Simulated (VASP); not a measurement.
These are MS2 meta-GGA, VASP's PBE PAW potentials (set 64) (plane waves; VASP 6.6.1) values and carry that method's errors.

VASP input:

File POSCAR:
```
C
1
    1.2151996914    -2.1047871214     0.0000000000
    1.2151996914     2.1047871214     0.0000000000
    0.0000000000     0.0000000000     7.0459337364
C
4
Direct
  0.0000000000   0.0000000000   0.2500000000
  0.0000000000   0.0000000000   0.7500000000
  0.3333330000   0.6666670000   0.2500000000
  0.6666670000   0.3333330000   0.7500000000
```

KPOINTS:
```
Automatic mesh
0
Gamma
10 10 3
```

### INCAR
```
ALGO=Normal
EDIFF=1E-7
EDIFFG=-0.01
ENCUT=520
IBRION=2
ISIF=4
ISMEAR=0
LASPH=.TRUE.
LCHARG=.FALSE.
LMIXTAU=.TRUE.
LREAL=.FALSE.
LWAVE=.FALSE.
METAGGA=MS2
NELM=100
NSW=30
PREC=Accurate
SIGMA=0.05
SYSTEM=C
```

POTCAR, in this order: C (PBE.64 set). Program: vasp_std.

Output

File OSZICAR:
```
       N       E                     dE             d eps       ncg     rms          rms(c)
DAV:   1     0.229089028322E+02    0.22909E+02   -0.79229E+03   680   0.116E+03
DAV:   2    -0.592886882193E+02   -0.82198E+02   -0.75671E+02   868   0.230E+02
DAV:   3    -0.629579826961E+02   -0.36693E+01   -0.36385E+01   864   0.482E+01
DAV:   4    -0.630004194961E+02   -0.42437E-01   -0.42393E-01   816   0.598E+00
DAV:   5    -0.630012822351E+02   -0.86274E-03   -0.86261E-03   824   0.812E-01    0.945E+00
DAV:   6    -0.464268983188E+02    0.16574E+02   -0.61508E+00   740   0.243E+01    0.557E+00
DAV:   7    -0.424214814509E+02    0.40054E+01   -0.13738E+00   752   0.158E+01    0.204E+00
DAV:   8    -0.456138900979E+02   -0.31924E+01   -0.22022E+00   720   0.165E+01    0.110E+00
DAV:   9    -0.443895769135E+02    0.12243E+01   -0.10825E+00   684   0.135E+01    0.369E-01
DAV:  10    -0.446278120482E+02   -0.23824E+00   -0.42385E-01   696   0.883E+00    0.317E-01
DAV:  11    -0.443950726289E+02    0.23274E+00   -0.56725E-01   676   0.960E+00    0.353E-01
DAV:  12    -0.441024718450E+02    0.29260E+00   -0.16404E-01   680   0.435E+00    0.193E-01
DAV:  13    -0.441032365594E+02   -0.76471E-03   -0.11356E-03   844   0.318E-01    0.223E-01
DAV:  14    -0.441033043519E+02   -0.67792E-04   -0.22564E-05   812   0.612E-02    0.220E-01
DAV:  15    -0.441011382902E+02    0.21661E-02   -0.63938E-03   712   0.878E-01    0.988E-02
DAV:  16    -0.441011577698E+02   -0.19480E-04   -0.77984E-04   812   0.305E-01    0.738E-02
DAV:  17    -0.441009417557E+02    0.21601E-03   -0.27142E-04   816   0.157E-01    0.622E-02
DAV:  18    -0.441013179812E+02   -0.37623E-03   -0.37459E-04   760   0.267E-01    0.998E-03
DAV:  19    -0.441014159047E+02   -0.97923E-04   -0.33631E-05   844   0.711E-02    0.118E-02
DAV:  20    -0.441013925321E+02    0.23373E-04   -0.86616E-06   760   0.327E-02    0.606E-03
DAV:  21    -0.441014250477E+02   -0.32516E-04   -0.20055E-05   748   0.490E-02    0.295E-03
DAV:  22    -0.441014217445E+02    0.33031E-05   -0.14629E-06   828   0.166E-02    0.307E-03
DAV:  23    -0.441014257779E+02   -0.40333E-05   -0.10270E-06   780   0.905E-03    0.115E-03
DAV:  24    -0.441014236872E+02    0.20906E-05   -0.15992E-07   560   0.387E-03    0.262E-04
DAV:  25    -0.441014241692E+02   -0.48194E-06   -0.35085E-08   488   0.198E-03    0.104E-04
DAV:  26    -0.441014240223E+02    0.14689E-06   -0.33406E-09   452   0.651E-04    0.756E-05
DAV:  27    -0.441014241552E+02   -0.13296E-06   -0.73515E-10   456   0.367E-04    0.442E-05
DAV:  28    -0.441014243019E+02   -0.14662E-06   -0.19002E-09   448   0.606E-04    0.255E-05
DAV:  29    -0.441014244278E+02   -0.12593E-06   -0.16739E-10   444   0.155E-04    0.125E-05
DAV:  30    -0.441014244264E+02    0.13804E-08   -0.32284E-11   436   0.717E-05
   1 F= -.44101424E+02 E0= -.44101424E+02  d E =-.441014E+02
       N       E                     dE             d eps       ncg     rms          rms(c)
DAV:   1    -0.442224292629E+02   -0.12100E+00   -0.44593E+00   672   0.186E+01    0.126E+00
DAV:   2    -0.441442272484E+02    0.78202E-01   -0.98207E-02   764   0.306E+00    0.724E-01
DAV:   3    -0.440115936475E+02    0.13263E+00   -0.20624E-01   724   0.476E+00    0.190E-01
DAV:   4    -0.440911519511E+02   -0.79558E-01   -0.22008E-02   692   0.177E+00    0.192E-01
DAV:   5    -0.440532148174E+02    0.37937E-01   -0.65445E-03   788   0.101E+00    0.270E-01
DAV:   6    -0.441269562960E+02   -0.73741E-01   -0.60928E-02   692   0.300E+00    0.260E-02
DAV:   7    -0.441273555940E+02   -0.39930E-03   -0.92296E-04   840   0.310E-01    0.364E-02
DAV:   8    -0.441273360039E+02    0.19590E-04   -0.13226E-05   772   0.466E-02    0.486E-02
DAV:   9    -0.441274565035E+02   -0.12050E-03   -0.12875E-04   720   0.157E-01    0.569E-03
DAV:  10    -0.441274926858E+02   -0.36182E-04   -0.38830E-05   772   0.853E-02    0.556E-03
DAV:  11    -0.441274894749E+02    0.32109E-05   -0.63909E-07   848   0.886E-03    0.654E-03
DAV:  12    -0.441274919239E+02   -0.24490E-05   -0.68444E-06   732   0.350E-02    0.221E-03
DAV:  13    -0.441274976358E+02   -0.57119E-05   -0.14054E-06   760   0.160E-02    0.124E-03
DAV:  14    -0.441274956540E+02    0.19818E-05   -0.17275E-07   572   0.648E-03    0.603E-04
DAV:  15    -0.441274967683E+02   -0.11143E-05   -0.38608E-08   508   0.251E-03    0.283E-04
DAV:  16    -0.441274960210E+02    0.74734E-06   -0.12955E-08   452   0.145E-03    0.158E-04
DAV:  17    -0.441274962908E+02   -0.26980E-06   -0.30910E-09   432   0.774E-04    0.107E-04
DAV:  18    -0.441274961975E+02    0.93305E-07   -0.30633E-09   412   0.729E-04
   2 F= -.44127496E+02 E0= -.44127496E+02  d E =-.260718E-01
       N       E                     dE             d eps       ncg     rms          rms(c)
DAV:   1    -0.441323572893E+02   -0.48610E-02   -0.15609E-01   672   0.345E+00    0.234E-01
DAV:   2    -0.441292461189E+02    0.31112E-02   -0.36893E-03   720   0.602E-01    0.134E-01
DAV:   3    -0.441279415866E+02    0.13045E-02   -0.53673E-03   752   0.784E-01    0.368E-02
DAV:   4    -0.441285353303E+02   -0.59374E-03   -0.20856E-04   748   0.179E-01    0.357E-02
DAV:   5    -0.441284719921E+02    0.63338E-04   -0.63884E-06   836   0.322E-02    0.415E-02
DAV:   6    -0.441289301016E+02   -0.45811E-03   -0.49381E-04   672   0.299E-01    0.738E-03
DAV:   7    -0.441289374009E+02   -0.72993E-05   -0.93433E-06   832   0.323E-02    0.756E-03
DAV:   8    -0.441289413103E+02   -0.39094E-05   -0.10629E-06   756   0.149E-02    0.108E-02
DAV:   9    -0.441289428911E+02   -0.15808E-05   -0.38786E-06   708   0.268E-02    0.783E-04
DAV:  10    -0.441289373746E+02    0.55165E-05   -0.97163E-07   720   0.152E-02    0.122E-03
DAV:  11    -0.441289382982E+02   -0.92367E-06   -0.20055E-08   460   0.193E-03    0.660E-04
DAV:  12    -0.441289396267E+02   -0.13285E-05   -0.54977E-08   500   0.351E-03    0.212E-04
DAV:  13    -0.441289395920E+02    0.34737E-07   -0.76863E-09   388   0.113E-03
   3 F= -.44128940E+02 E0= -.44128940E+02  d E =-.275152E-01
```

### OUTCAR
```
------------------------ aborting loop because EDIFF is reached ----------------------------------------
  FORCE on cell =-STRESS in cart. coord.  units (eV):
  Direction    XX          YY          ZZ          XY          YZ          ZX
  --------------------------------------------------------------------------------------
  Total        0.1353422      0.1353422      0.1356275      0.0000000      0.0000000      0.0000000
  in kB        6.0161623      6.0161594      6.0288440      0.0000000      0.0000000      0.0000000
  external PRESSURE =       6.0203886 kB  Pullay stress =       0.0000000 kB
  volume of cell :       36.04
      direct lattice vectors                 reciprocal lattice vectors
     1.226859607 -2.124982655  0.000000000     0.407544594 -0.235296038  0.000000000
     1.226859607  2.124982655 -0.000000000     0.407544594  0.235296038  0.000000000
    -0.000000000 -0.000000000  6.912642948     0.000000000  0.000000000  0.144662470
 POSITION                                       TOTAL-FORCE (eV/Angst)
 -----------------------------------------------------------------------------------
     -0.00000     -0.00000      1.72816         0.000000      0.000000      0.000000
     -0.00000     -0.00000      5.18448         0.000000     -0.000000      0.000000
      1.22686      0.70833      1.72816        -0.000000      0.000000      0.000000
      1.22686     -0.70833      5.18448        -0.000000      0.000000     -0.000000
 -----------------------------------------------------------------------------------
    total drift:                               -0.000000     -0.000000      0.000000
  FREE ENERGIE OF THE ION-ELECTRON SYSTEM (eV)
  ---------------------------------------------------
  free  energy   TOTEN  =       -44.1289395920 eV

  energy  without entropy=      -44.1289395920  energy(sigma->0) =      -44.12893959

 reached required accuracy - stopping structural energy minimisation
```
(Selected blocks of OUTCAR.)

**CONTCAR**
```
C
   1.00000000000000
     1.2268596070706559   -2.1249826550238327    0.0000000000000000
     1.2268596070706559    2.1249826550238327   -0.0000000000000000
    -0.0000000000000000   -0.0000000000000000    6.9126429483386094
  C
     4
Direct
     0.0000000000000000    0.0000000000000000    0.2500000000000000
     0.0000000000000000    0.0000000000000000    0.7500000000000000
     0.3333330000000032    0.6666669999999968    0.2500000000000000
     0.6666669999999968    0.3333330000000032    0.7500000000000000
```

**OUTCAR**
```
 val. band max:        4.1035182785   @ k =   0.3000   0.3000   0.0000

 cond. band min:       5.5311679590   @ k =   0.3000   0.3000   0.0000


 Fermi energy:         4.3781335230

 k-point     1 :       0.0000    0.0000    0.0000
  band No.  band energies     occupation
      1     -16.1753      2.00000
      2     -15.9524      2.00000
      3      -4.1104      2.00000
      4      -2.3726      2.00000
      5       0.9435      2.00000
      6       0.9436      2.00000
      7       0.9570      2.00000
      8       0.9571      2.00000
      9       8.3381      0.00000
     10      13.8702      0.00000
     11      13.8703      0.00000
     12      13.9152      0.00000

 k-point     2 :       0.1000    0.0000    0.0000
  band No.  band energies     occupation
      1     -15.9276      2.00000
      2     -15.7079      2.00000
      3      -3.8093      2.00000
      4      -2.0867      2.00000
      5       0.0266      2.00000
      6       0.0548      2.00000
      7       0.4845      2.00000
      8       0.5069      2.00000
      9       8.6398      0.00000
     10      13.8427      0.00000
     11      13.9259      0.00000
     12      14.5216      0.00000

 k-point     3 :       0.2000    0.0000    0.0000
  band No.  band energies     occupation
      1     -15.1887      2.00000
      2     -14.9787      2.00000
      3      -2.9153      2.00000
      4      -2.1905      2.00000
      5      -2.1333      2.00000
      6      -1.2424      2.00000
      7      -0.5164      2.00000
      8      -0.4843      2.00000
      9       9.5448      0.00000
     10      13.5120      0.00000
     11      13.6972      0.00000
     12      13.7502      0.00000

 k-point     4 :       0.3000    0.0000    0.0000
  band No.  band energies     occupation
      1     -13.9733      2.00000
      2     -13.7788      2.00000
      3      -4.8890      2.00000
      4      -4.8001      2.00000
      5      -1.5071      2.00000
      6      -1.4695      2.00000
...
```

The compound is C in the graphite structure. Graphite is a semimetal: the gap of 1.43 eV between the printed band edges is an artefact of the 10 × 10 × 3 mesh, which misses the K point (1/3, 1/3, 0), where the bands meet. This cell is one point of a volume scan, at 0.97 of the reference volume. Symmetry was kept, so distortions that lower it aren't found.
